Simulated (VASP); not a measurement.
All values below come from LDA (Ceperley-Alder, Perdew-Zunger), VASP's LDA PAW potentials (set 64) (plane waves; VASP 6.6.1).

VASP input:

### KPOINTS
```
Automatic mesh
0
Gamma
14 14 14
0 0 0
```

**INCAR**
```
SYSTEM = ScRu
PREC = Accurate
ENCUT = 300
EDIFF = 1E-6
NELM = 100
ALGO = Normal
LREAL = .FALSE.
LASPH = .TRUE.
ISMEAR = -1
SIGMA = 0.1
LMAXMIX = 4
LWAVE = .FALSE.
LCHARG = .FALSE.
ISIF = 2
```

File POSCAR:
```
ScRu
1
    3.1985300000     0.0000000000     0.0000000000
    0.0000000000     3.1985300000     0.0000000000
    0.0000000000     0.0000000000     3.1985300000
Sc Ru
1 1
Direct
  0.5000000000   0.5000000000   0.5000000000
  0.0000000000   0.0000000000   0.0000000000
```

POTCAR, in this order: Sc_sv Ru_pv (LDA.64 set). Program: vasp_std.

Output

### OUTCAR
```
 ion  position               nearest neighbor table
   1  0.500  0.500  0.500-   2 2.77   2 2.77   2 2.77   2 2.77   2 2.77   2 2.77   2 2.77   2 2.77
  LATTYP: Found a simple cubic cell.
 ALAT       =     3.1985300000
 Subroutine PRICEL returns:
 Original cell was already a primitive cell.
 Subroutine GETGRP returns: Found 48 space group operations
The static configuration has the point symmetry O_h .
The dynamic configuration has the point symmetry O_h .
 Subroutine INISYM returns: Found 48 space group operations
 Subroutine IBZKPT returns following result:
 Found    120 irreducible k-points:

 Following reciprocal coordinates:
            Coordinates               Weight
  0.000000  0.000000  0.000000      1.000000
  0.071429  0.000000  0.000000      6.000000
  0.142857  0.000000  0.000000      6.000000
  0.214286  0.000000  0.000000      6.000000
  0.285714  0.000000  0.000000      6.000000
  0.357143  0.000000  0.000000      6.000000
  0.428571  0.000000  0.000000      6.000000
  0.500000  0.000000  0.000000      3.000000
  0.071429  0.071429  0.000000     12.000000
  0.142857  0.071429  0.000000     24.000000
  0.214286  0.071429  0.000000     24.000000
  0.285714  0.071429  0.000000     24.000000
  0.357143  0.071429  0.000000     24.000000
  0.428571  0.071429  0.000000     24.000000
  0.500000  0.071429  0.000000     12.000000
  0.142857  0.142857  0.000000     12.000000
  0.214286  0.142857  0.000000     24.000000
  0.285714  0.142857  0.000000     24.000000
  0.357143  0.142857  0.000000     24.000000
  0.428571  0.142857  0.000000     24.000000
  0.500000  0.142857  0.000000     12.000000
  0.214286  0.214286  0.000000     12.000000
  0.285714  0.214286  0.000000     24.000000
  0.357143  0.214286  0.000000     24.000000
  0.428571  0.214286  0.000000     24.000000
  0.500000  0.214286  0.000000     12.000000
  0.285714  0.285714  0.000000     12.000000
  0.357143  0.285714  0.000000     24.000000
  0.428571  0.285714  0.000000     24.000000
  0.500000  0.285714  0.000000     12.000000
  0.357143  0.357143  0.000000     12.000000
  0.428571  0.357143  0.000000     24.000000
  0.500000  0.357143  0.000000     12.000000
  0.428571  0.428571  0.000000     12.000000
  0.500000  0.428571  0.000000     12.000000
  0.500000  0.500000  0.000000      3.000000
  0.071429  0.071429  0.071429      8.000000
  0.142857  0.071429  0.071429     24.000000
  0.214286  0.071429  0.071429     24.000000
  0.285714  0.071429  0.071429     24.000000
   k-points           NKPTS =    120   k-points in BZ     NKDIM =    120   number of bands    NBANDS=     16
   number of dos      NEDOS =    301   number of ions     NIONS =      2
   total plane-waves  NPLWV =   5832
   dimension x,y,z NGX =    18 NGY =   18 NGZ =   18
   dimension x,y,z NGXF=    36 NGYF=   36 NGZF=   36
   ions per type =               1   1
   PREC   = accura    normal or accurate (medium, high low for compatibility)
   ISTART =      0    job   : 0-new  1-cont  2-samecut
   ICHARG =      2    charge: 1-file 2-atom 10-const
   ISPIN  =      1    spin polarized calculation?
   LNONCOLLINEAR =      F non collinear calculations
   LSORBIT =      F    spin-orbit coupling
   INIWAV =      1    electr: 0-lowe 1-rand  2-diag
   ENCUT  =  300.0 eV  22.05 Ry    4.70 a.u.   4.52  4.52  4.52*2*pi/ulx,y,z
   NELM   =    100;   NELMIN=  2; NELMDL= -5     # of ELM steps
   EDIFF  = 0.1E-05   stopping-criterion for ELM
   LREAL  =      F    real-space projection
   NLSPLINE    = F    spline interpolate recip. space projectors
   LMAXMIX     =    4 max onsite mixed and CHGCAR
   VOSKOWN=      0    Vosko Wilk Nusair interpolation
...
```

File OSZICAR:
```
       N       E                     dE             d eps       ncg     rms          rms(c)
DAV:   1     0.193605567002E+03    0.19361E+03   -0.10979E+04  4496   0.114E+03
DAV:   2    -0.120687506294E+02   -0.20567E+03   -0.20411E+03  4768   0.473E+02
DAV:   3    -0.195663029692E+02   -0.74976E+01   -0.71032E+01  5944   0.845E+01
DAV:   4    -0.196800828692E+02   -0.11378E+00   -0.11324E+00  4832   0.909E+00
DAV:   5    -0.196821148026E+02   -0.20319E-02   -0.20318E-02  5872   0.126E+00    0.109E+01
DAV:   6    -0.187028272524E+02    0.97929E+00   -0.34010E+00  5304   0.228E+01    0.533E+00
DAV:   7    -0.186250110718E+02    0.77816E-01   -0.26575E+00  5048   0.105E+01    0.292E+00
DAV:   8    -0.184736253101E+02    0.15139E+00   -0.94144E-01  5656   0.819E+00    0.766E-01
DAV:   9    -0.184676082939E+02    0.60170E-02   -0.21893E-02  4496   0.216E+00    0.247E-01
DAV:  10    -0.184671038620E+02    0.50443E-03   -0.52722E-03  5792   0.886E-01    0.686E-02
DAV:  11    -0.184670960223E+02    0.78397E-05   -0.53327E-04  5624   0.245E-01    0.303E-02
DAV:  12    -0.184670836508E+02    0.12371E-04   -0.11592E-04  5816   0.110E-01    0.486E-03
DAV:  13    -0.184670835347E+02    0.11612E-06   -0.30702E-06  4016   0.183E-02
   1 F= -.18467084E+02 E0= -.18436702E+02  d E =-.607622E-01
```

File OUTCAR:
```
------------------------ aborting loop because EDIFF is reached ----------------------------------------
  FORCE on cell =-STRESS in cart. coord.  units (eV):
  Direction    XX          YY          ZZ          XY          YZ          ZX
  --------------------------------------------------------------------------------------
  Total       -1.8078571     -1.8078571     -1.8078571      0.0000000      0.0000000      0.0000000
  in kB      -88.5163289    -88.5163289    -88.5163289      0.0000000      0.0000000      0.0000000
  external PRESSURE =     -88.5163289 kB  Pullay stress =       0.0000000 kB
  volume of cell :       32.72
      direct lattice vectors                 reciprocal lattice vectors
     3.198530000  0.000000000  0.000000000     0.312643621  0.000000000  0.000000000
     0.000000000  3.198530000  0.000000000     0.000000000  0.312643621  0.000000000
     0.000000000  0.000000000  3.198530000     0.000000000  0.000000000  0.312643621
 POSITION                                       TOTAL-FORCE (eV/Angst)
 -----------------------------------------------------------------------------------
      1.59926      1.59926      1.59926         0.000000      0.000000      0.000000
      0.00000      0.00000      0.00000         0.000000      0.000000      0.000000
 -----------------------------------------------------------------------------------
    total drift:                                0.000000     -0.000000     -0.000000
  FREE ENERGIE OF THE ION-ELECTRON SYSTEM (eV)
  ---------------------------------------------------
  free  energy   TOTEN  =       -18.4670835347 eV

  energy  without entropy=      -18.4063213828  energy(sigma->0) =      -18.43670246
```
(Selected blocks of OUTCAR.)

At this cut-off the stress carries a Pulay error, which pulls relaxed volumes low.

The structure comes from a computed database's ScRu entry; how it stands against other phases isn't given here. The cell was not relaxed at this level. The electron count is odd and the run is not spin-polarised, which forces a metal.
